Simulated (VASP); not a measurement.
Computed with PBE GGA, VASP's PBE PAW potentials (set 64) (plane waves; VASP).

VASP input:

KPOINTS:
```
Automatic
0
G
5 5 3
0 0 0
```

**POSCAR**
```
TiSe2
1
    1.7700000000    -3.0657300000     0.0000000000
    1.7700000000     3.0657300000     0.0000000000
    0.0000000000     0.0000000000     6.0100000000
Ti Se
1 2
Direct
  0.0000000000   0.0000000000   0.0000000000
  0.3333330000   0.6666670000   0.2550000000
  0.6666670000   0.3333330000   0.7450000000
```

### INCAR
```
SYSTEM = TiSe2
PREC = Accurate
ENCUT = 400
EDIFF = 1E-6
NELM = 100
ALGO = Normal
LREAL = .FALSE.
LASPH = .TRUE.
ISMEAR = 1
SIGMA = 0.1
GGA = PE
LMAXMIX = 4
LWAVE = .FALSE.
LCHARG = .FALSE.
ISIF = 2
```

POTCAR, in this order: Ti_sv Se (PBE.64 set). Program: vasp_std.

Gaps are read on the run's mesh, which can miss a band edge.

Question: Estimate the energy per atom (σ→0), pressure, band gap (on the k-mesh).

Answer: 
```
Item                                                         Value
------------------------  ----------------------------------------
energy per atom (σ→0)                               -6.046 eV/atom
band gap (on the k-mesh)  none (metal, semimetal or under 0.01 eV)
pressure                                                  1.05 GPa
```

### OSZICAR
```
...
DAV:   9    -0.181369427387E+02    0.79020E-01   -0.61545E-01   488   0.571E+00    0.462E-01
DAV:  10    -0.181376822861E+02   -0.73955E-03   -0.29144E-02   496   0.130E+00    0.240E-01
DAV:  11    -0.181380775221E+02   -0.39524E-03   -0.17784E-02   520   0.897E-01    0.190E-01
DAV:  12    -0.181373962162E+02    0.68131E-03   -0.42274E-03   512   0.457E-01    0.364E-02
DAV:  13    -0.181374078664E+02   -0.11650E-04   -0.60115E-05   424   0.655E-02    0.237E-02
DAV:  14    -0.181373985262E+02    0.93402E-05   -0.72846E-05   560   0.559E-02    0.439E-03
DAV:  15    -0.181373993945E+02   -0.86826E-06   -0.28582E-06   392   0.116E-02
   1 F= -.18137399E+02 E0= -.18137658E+02  d E =0.774462E-03
```

The compound is TiSe2 in the 1T layered structure. The cell was not relaxed at this level. The k-mesh is coarse (spacing up to 0.41 per Å, 2π included), so the numbers may not be converged in it. The run is one of a series of settings (KPOINTS 5×5×3 Γ-centred mesh against the base run), some of them coarse on purpose.
